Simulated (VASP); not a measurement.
Input for VASP

**POSCAR**
```
SrSe
1
    0.0000000000     3.0664852758     3.0664852758
    3.0664852758     0.0000000000     3.0664852758
    3.0664852758     3.0664852758     0.0000000000
Sr Se
1 1
Direct
  0.0000000000   0.0000000000   0.0000000000
  0.5000000000   0.5000000000   0.5000000000
```

INCAR:
```
! general
SYSTEM   =  SrSe
PREC     =  Accurate
ENCUT    =  520
LREAL    =  .FALSE.   ! projection in real space or not
LASPH    =  .TRUE.   ! aspherical one-centre terms

! electronic loop
EDIFF    =  1E-7
NELM     =  100   ! most electronic steps
ALGO     =  Normal
LMAXMIX  =  4   ! l cut-off of mixed one-centre charges

! smearing
ISMEAR   =  -5   ! tetrahedra, Bloechl

! ions
ISIF     =  2

! output
LWAVE    =  .FALSE.
LCHARG   =  .TRUE.
LORBIT   =  11
NEDOS    =  601
```

**KPOINTS**
```
Regular mesh
0
gamma
8 8 8
0 0 0
```

POTCAR, in this order: Sr_sv Se (LDA.64 set). Program: vasp_std.

Task: Translate this LDA calculation to the unnamed code.

Result: One equivalent input (not run):
Unnamed-code input:
```yaml
crystal:
  lattice:
    - [0.0000000, 3.0664853, 3.0664853]
    - [3.0664853, 0.0000000, 3.0664853]
    - [3.0664853, 3.0664853, 0.0000000]
  atoms:
    - { symbol: Sr, position: [0.0000000, 0.0000000, 0.0000000] }
    - { symbol: Se, position: [0.5000000, 0.5000000, 0.5000000] }
kpoints:
  mp_grid: { grid: [8, 8, 8] }
hamiltonian:
  xc: lda
  pseudopotentials: { kind: paw }
scf:
  occupations: { method: tetrahedron }
  max_iter: 100
output: { forces: true, stress: true, eigenvalues: true }
```
What does not carry over: each code has its own PAW files, so the cut-off isn't converted (ENCUT is set for VASP's; basis.ecutwfc is left out, and the unnamed code then takes the one that its files recommend); the unnamed code stops its SCF on the density residual and VASP on the energy change (EDIFF); the unnamed code's lda is the Perdew-Wang form, while the LDA potentials of VASP carry Perdew-Zunger's.

The compound is SrSe in the rock salt structure. It was relaxed first, which changed the volume by -5 %.
